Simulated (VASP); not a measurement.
O vacancy in a 80-atom supercell of Al2O3 (space group R-3c). Calculation: HSE06 screened hybrid, VASP's PBE PAW potentials (set 64) (plane waves; VASP 6.6.1). Settings: PREC = Normal, LREAL = Auto, EDIFF = 1E-5, 400 eV cut-off, 1×1×1 Γ-centred mesh, Gaussian smearing of 0.050 eV, potentials Al O.

The supercell is sampled at Γ alone, which is coarse: total energies, pressure and levels can be off, energies of defects by several tenths of an eV. Charges +1 and -1 ran with spin polarisation, 0 and +2 without.

The cell is small, and no image-charge or alignment corrections are applied, so charged states are rough. Cells without a magnetic element ran without spin where the electron count is even or the host is a metal, so triplet states are missed. The geometries are those relaxed with PBE.

```tsv
charge q	E(defect, q) − E(host) (eV)
+2	-3.114
+1	5.428
0	14.107
-1	26.361
```

In the host supercell the valence-band maximum lies at 4.532 eV and the gap is 7.74 eV.

With the elements' solids or diatomic molecules as reservoirs (μ(O) = -7.001 eV), what is the formation energy of the neutral defect?

E_f = 14.107 + (-7.001) = 7.11 eV.

Where do the levels between neighbouring charge states lie, counted from the valence-band maximum?

With ε(q/q−1) = E(q−1) − E(q) − E_VBM: ε(+2/+1) = 4.01 eV, inside the gap; ε(+1/0) = 4.15 eV, inside the gap; ε(0/-1) = 7.72 eV, at or beyond a band edge, where the carrier sits in the host's band. Further states are not part of this set, so this doesn't settle which are stable.

Runs of the series that failed, ran out of time, didn't relax or are held back are left out.

The cell's shape comes from a PBE relaxation. For charges +1 and -1 the total moment is held at 1 μB (NUPDOWN), so these need not be the lowest spin states.
